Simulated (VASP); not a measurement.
All values below come from PBEsol GGA, VASP's PBE PAW potentials (set 64) (plane waves; VASP).

Input for VASP

File POSCAR:
```
ZrSe2
1
    1.8850000000    -3.2649160000     0.0000000000
    1.8850000000     3.2649160000     0.0000000000
    0.0000000000     0.0000000000     6.1400000000
Zr Se
1 2
Direct
  0.0000000000   0.0000000000   0.0000000000
  0.3333330000   0.6666670000   0.2550000000
  0.6666670000   0.3333330000   0.7450000000
```

**INCAR**
```
SYSTEM = ZrSe2
PREC = Accurate
ENCUT = 300
EDIFF = 1E-6
NELM = 100
ALGO = Normal
LREAL = .FALSE.
LASPH = .TRUE.
ISMEAR = -1
SIGMA = 0.01
GGA = PS
LMAXMIX = 4
LWAVE = .FALSE.
LCHARG = .FALSE.
ISIF = 2
```

KPOINTS:
```
Automatic mesh
0
Gamma
7 7 4
0 0 0
```

POTCAR, in this order: Zr_sv Se (PBE.64 set). Program: vasp_std.

Output of the run:

OSZICAR:
```
       N       E                     dE             d eps       ncg     rms          rms(c)
DAV:   1     0.114509621569E+03    0.11451E+03   -0.89612E+03   920   0.908E+02
DAV:   2    -0.167765480441E+02   -0.13129E+03   -0.12979E+03  1216   0.241E+02
DAV:   3    -0.222799604527E+02   -0.55034E+01   -0.54935E+01  1496   0.470E+01
DAV:   4    -0.223929651238E+02   -0.11300E+00   -0.11299E+00  1176   0.621E+00
DAV:   5    -0.223964775543E+02   -0.35124E-02   -0.35123E-02  1384   0.788E-01    0.142E+01
DAV:   6    -0.208848827676E+02    0.15116E+01   -0.70307E+00  1064   0.139E+01    0.587E+00
DAV:   7    -0.208035639225E+02    0.81319E-01   -0.46707E-01  1160   0.400E+00    0.262E+00
DAV:   8    -0.207951044965E+02    0.84594E-02   -0.86399E-02  1256   0.175E+00    0.492E-01
DAV:   9    -0.207949034081E+02    0.20109E-03   -0.84441E-03  1056   0.702E-01    0.207E-01
DAV:  10    -0.207949760059E+02   -0.72598E-04   -0.80782E-04  1504   0.216E-01    0.771E-02
DAV:  11    -0.207949565935E+02    0.19412E-04   -0.43190E-05  1096   0.478E-02    0.215E-02
DAV:  12    -0.207949601130E+02   -0.35195E-05   -0.20900E-05  1120   0.262E-02    0.747E-03
DAV:  13    -0.207949605038E+02   -0.39082E-06   -0.74111E-07   832   0.487E-03
   1 F= -.20794961E+02 E0= -.20794960E+02  d E =-.168183E-07
```

### OUTCAR
```
------------------------ aborting loop because EDIFF is reached ----------------------------------------
  FORCE on cell =-STRESS in cart. coord.  units (eV):
  Direction    XX          YY          ZZ          XY          YZ          ZX
  --------------------------------------------------------------------------------------
  Total       -0.5177463     -0.5177464      0.0308256      0.0000000      0.0000000      0.0000000
  in kB      -10.9760448    -10.9760463      0.6534913      0.0000000      0.0000000      0.0000000
  external PRESSURE =      -7.0995332 kB  Pullay stress =       0.0000000 kB
  volume of cell :       75.58
      direct lattice vectors                 reciprocal lattice vectors
     1.885000000 -3.264916000  0.000000000     0.265251989 -0.153143297  0.000000000
     1.885000000  3.264916000  0.000000000     0.265251989  0.153143297  0.000000000
     0.000000000  0.000000000  6.140000000     0.000000000  0.000000000  0.162866450
  FREE ENERGIE OF THE ION-ELECTRON SYSTEM (eV)
  ---------------------------------------------------
  free  energy   TOTEN  =       -20.7949605038 eV

  energy  without entropy=      -20.7949604870  energy(sigma->0) =      -20.79496050
```
(Selected blocks of OUTCAR.)

File OUTCAR:
```
 val. band max:        4.4197269209   @ k =   0.0000   0.0000   0.0000

 cond. band min:       4.6786070535   @ k =   0.4286   0.0000   0.5000


 Fermi energy:         4.5402686641

 k-point     1 :       0.0000    0.0000    0.0000
  band No.  band energies     occupation
      1     -44.9486      2.00000
      2     -23.0539      2.00000
      3     -22.9332      2.00000
      4     -22.9332      2.00000
      5      -8.9240      2.00000
      6      -7.6135      2.00000
      7      -0.4674      2.00000
      8       1.6792      2.00000
      9       1.6792      2.00000
     10       4.3695      2.00000
     11       4.3695      2.00000
     12       4.4197      1.99999
     13       5.4023      0.00000
     14       5.4023      0.00000
     15       5.8395      0.00000
     16       8.6559      0.00000

 k-point     2 :       0.1429    0.0000    0.0000
  band No.  band energies     occupation
      1     -44.9461      2.00000
      2     -23.0446      2.00000
      3     -22.9717      2.00000
      4     -22.9415      2.00000
      5      -8.7377      2.00000
      6      -7.6315      2.00000
      7      -0.1832      2.00000
      8       1.4123      2.00000
      9       1.7808      2.00000
     10       2.9604      2.00000
     11       3.7521      2.00000
     12       4.2939      2.00000
     13       5.4092      0.00000
     14       6.0249      0.00000
     15       6.1755      0.00000
     16       8.2494      0.00000

 k-point     3 :       0.2857    0.0000    0.0000
  band No.  band energies     occupation
      1     -44.9403      2.00000
      2     -23.0575      2.00000
      3     -23.0233      2.00000
      4     -22.9597      2.00000
      5      -8.2853      2.00000
      6      -7.6672      2.00000
      7       0.4897      2.00000
      8       0.9883      2.00000
      9       1.3482      2.00000
     10       1.9254      2.00000
     11       3.1619      2.00000
     12       3.4003      2.00000
     13       5.0851      0.00000
...
```

At this cut-off the stress carries a Pulay error, which pulls relaxed volumes low.

The structure is a typed ZrSe2 crystal (P-3m1). The cell was not relaxed at this level. The run is one of a series of settings (GGA = PS, POTCAR Zr_sv Se (PBE.64 set) against the base run), some of them coarse on purpose.
